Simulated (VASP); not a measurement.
A convergence study with VASP on Na (space group Im-3m): a few settings are varied, all else stays as given below, so the limit is that of these other settings.

```xyz
1
Lattice="-2.1406 2.1406 2.1406 2.1406 -2.1406 2.1406 2.1406 2.1406 -2.1406" Properties=species:S:1:pos:R:3 pbc="T T T"
Na     0.0000     0.0000     0.0000
```

Level of theory: PBE GGA, VASP's PBE PAW potentials (set 64) (plane waves; VASP 6.6.1). The last row used: 300 eV cut-off, 18×18×18 Γ-centred mesh, Gaussian smearing of 0.010 eV, potentials Na_pv. E is the energy extrapolated to zero smearing, not the free energy, which depends far more on SIGMA.

```
setting       E (eV/atom)  pressure (GPa)  irreducible k-points
------------  -----------  --------------  --------------------
SIGMA = 1.0    (withheld)      (withheld)                   195
SIGMA = 0.5       -1.3087           -0.43                   195
SIGMA = 0.3       -1.3089           -0.48                   195
SIGMA = 0.2       -1.3090           -0.50                   195
SIGMA = 0.1       -1.3091           -0.50                   195
SIGMA = 0.05      -1.3091           -0.51                   195
SIGMA = 0.02      -1.3091           -0.51                   195
SIGMA = 0.01      -1.3090           -0.51                   195
```

Problem. Complete the blanks.

Solution. 
- SIGMA = 1.0, E (eV/atom): -1.3099
- SIGMA = 1.0, pressure (GPa): -0.23

Left out are rungs that failed or repeat a setting and relaxations that didn't move; long series are thinned to 24 rows.

The structure is a typed Na crystal (space group no. 229). The cell was not relaxed at this level.
